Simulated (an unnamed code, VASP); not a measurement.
One calculation of Te2W, two programs

```
CELL_PARAMETERS angstrom
3.41127 0.00000 0.00000
-1.70564 2.95425 0.00000
0.00000 0.00000 25.32000
ATOMIC_POSITIONS crystal
Te 0.66667 0.33333 0.29681
Te 0.66667 0.33333 0.44221
W 0.33333 0.66667 0.36957
```

Alike in both runs: task single point; functional PBEsol; dispersion D4; k mesh 12 × 12 × 1; occupations gaussian, width 0.04 eV; no spin polarisation.

```csv
,VASP,unnamed code
version,VASP 6.6.1,unnamed code
potentials or method,"VASP PAW PBE potentials, release 64 (Te, W_sv)","scalar-relativistic, plane waves, PAW"
plane-wave cutoff (eV),520,420
valence electrons in the cell,26,46
```

The unnamed code gave:

| Property | Result |
| --- | --- |
| gap on the k mesh at the Fermi level (eV) | 1.27 |
| least direct gap on the mesh (eV) | 1.51 |
| rms of the force components (eV/Å) | 0.019 |

Problem. Estimate VASP's values.

Solution. gap on the k mesh at the Fermi level (eV): 1.27; least direct gap on the mesh (eV): 1.51; rms of the force components (eV/Å): 0.031.

The two sets of potentials don't hold the same shells in valence. The unnamed code warned: «pseudo_functional_mismatch».

Caveats: the PAW data sets were made with another functional, which shifts forces and pressure a little (VASP); spin-orbit coupling is left out, which moves the levels of the heavy elements. Expect the measured gap to be larger: semilocal functionals such as PBEsol lack the derivative discontinuity.

Cost of the runs:

|  | VASP | unnamed code |
| --- | --- | --- |
| wall time | not given | 7.5 s |
| run on | 1 core | 2 threads |
| processor | AMD EPYC 9R45 (Zen 5) | Intel Xeon 6975P-C (Granite Rapids) |
| launch command | `mpirun -np 1 vasp_std > vasp.out` | `dft run input.yaml --threads 2 --pin off --max-ram 5120MiB --backend cpu --events-out ev --progress --plain --runs-dir out` |

Each time is that of a single run on a host shared with other jobs, which can slow it. A time includes anything else that the run computed. The unnamed code was a development build.
